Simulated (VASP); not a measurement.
All values below come from PBE GGA, VASP's PBE PAW potentials (set 64) (plane waves; VASP 6.6.1).

The input files of a VASP run:

### INCAR
```
ALGO  =  Normal
CSHIFT  =  0.1
EDIFF  =  1E-7
ENCUT  =  400
GGA  =  PE
ISMEAR  =  0
LASPH  =  T
LCHARG  =  F
LMAXMIX  =  4
LOPTICS  =  T
LREAL  =  F
LWAVE  =  F
NBANDS  =  72
NEDOS  =  1001
NELM  =  100
PREC  =  Accurate
SIGMA  =  0.01
SYSTEM  =  FeS2
```

POSCAR:
```
FeS2
1
    3.3889145621     0.0000000000     0.0000000000
    0.0000000000     4.4372354314     0.0000000000
    0.0000000000    -0.0000000000     5.4090604976
Fe S
2 4
Direct
  0.0000000000   0.0000000000   0.0000000000
  0.5000000000   0.5000000000   0.5000000000
  0.0000000000   0.2054735998   0.3755779495
  0.5000000000   0.7054735998   0.1244220505
  0.5000000000   0.2945264002   0.8755779495
  0.0000000000   0.7945264002   0.6244220505
```

**KPOINTS**
```
Automatic mesh
0
Gamma
15 11 9
0 0 0
```

POTCAR, in this order: Fe S (PBE.64 set). Program: vasp_std.

Output of the run:

File OSZICAR:
```
       N       E                     dE             d eps       ncg     rms          rms(c)
DAV:   1     0.269492758695E+03    0.26949E+03   -0.11464E+04 35576   0.470E+02
DAV:   2    -0.876121280151E+01   -0.27825E+03   -0.24265E+03 36728   0.152E+02
DAV:   3    -0.387381799686E+02   -0.29977E+02   -0.27972E+02 39600   0.511E+01
DAV:   4    -0.394690272583E+02   -0.73085E+00   -0.72710E+00 41032   0.832E+00
DAV:   5    -0.394772048353E+02   -0.81776E-02   -0.81760E-02 41184   0.950E-01    0.277E+01
DAV:   6    -0.502688022974E+02   -0.10792E+02   -0.14799E+01 45792   0.487E+01    0.380E+01
DAV:   7    -0.362774186074E+02    0.13991E+02   -0.16800E+01 46680   0.488E+01    0.848E+00
DAV:   8    -0.361482789885E+02    0.12914E+00   -0.31986E-01 40280   0.170E+00    0.387E+00
DAV:   9    -0.361031667636E+02    0.45112E-01   -0.55952E-02 49136   0.219E+00    0.975E-01
DAV:  10    -0.361037514140E+02   -0.58465E-03   -0.99311E-03 44280   0.392E-01    0.391E-01
DAV:  11    -0.361039839330E+02   -0.23252E-03   -0.49261E-04 44480   0.996E-02    0.173E-01
DAV:  12    -0.361040145606E+02   -0.30628E-04   -0.39667E-05 46432   0.341E-02    0.339E-02
DAV:  13    -0.361040174340E+02   -0.28734E-05   -0.52634E-06 40648   0.851E-03    0.780E-03
DAV:  14    -0.361040179509E+02   -0.51695E-06   -0.12892E-06 43448   0.457E-03    0.423E-03
DAV:  15    -0.361040180291E+02   -0.78144E-07   -0.44504E-08 31704   0.148E-03
   1 F= -.36104018E+02 E0= -.36104018E+02  d E =-.832958E-24
 imaginary and real dielectric function
```

OUTCAR:
```
------------------------ aborting loop because EDIFF is reached ----------------------------------------
  FORCE on cell =-STRESS in cart. coord.  units (eV):
  Direction    XX          YY          ZZ          XY          YZ          ZX
  --------------------------------------------------------------------------------------
  Total        0.0449148     -0.0181164      0.0279557      0.0000000      0.0000000      0.0000000
  in kB        0.8847182     -0.3568511      0.5506624      0.0000000      0.0000000      0.0000000
  external PRESSURE =       0.3595098 kB  Pullay stress =       0.0000000 kB
  volume of cell :       81.34
      direct lattice vectors                 reciprocal lattice vectors
     3.388914562  0.000000000  0.000000000     0.295079732  0.000000000  0.000000000
     0.000000000  4.437235431  0.000000000     0.000000000  0.225365549  0.000000000
     0.000000000  0.000000000  5.409060498     0.000000000  0.000000000  0.184874989
  FREE ENERGIE OF THE ION-ELECTRON SYSTEM (eV)
  ---------------------------------------------------
  free  energy   TOTEN  =       -36.1040180291 eV

  energy  without entropy=      -36.1040180291  energy(sigma->0) =      -36.10401803

 plasma frequency squared (from intraband transitions) (eV^2)
  --------------------------------------------------------------------------------------
       0.000       0.000       0.000
       0.000       0.000       0.000
       0.000       0.000       0.000

 plasma frequency squared (from interband transitions, int dw w eps(2)(w)) (eV^2)
  --------------------------------------------------------------------------------------
     508.469       0.000       0.000       0.000       0.000       0.000
       0.000       0.000     506.074       0.000       0.000      -0.000
       0.000       0.000       0.000       0.000     506.996       0.000
```
(Selected blocks of OUTCAR.)

The compound is FeS2 in the marcasite structure. It was relaxed first. The run is not spin-polarised, so no magnetic state was tried.
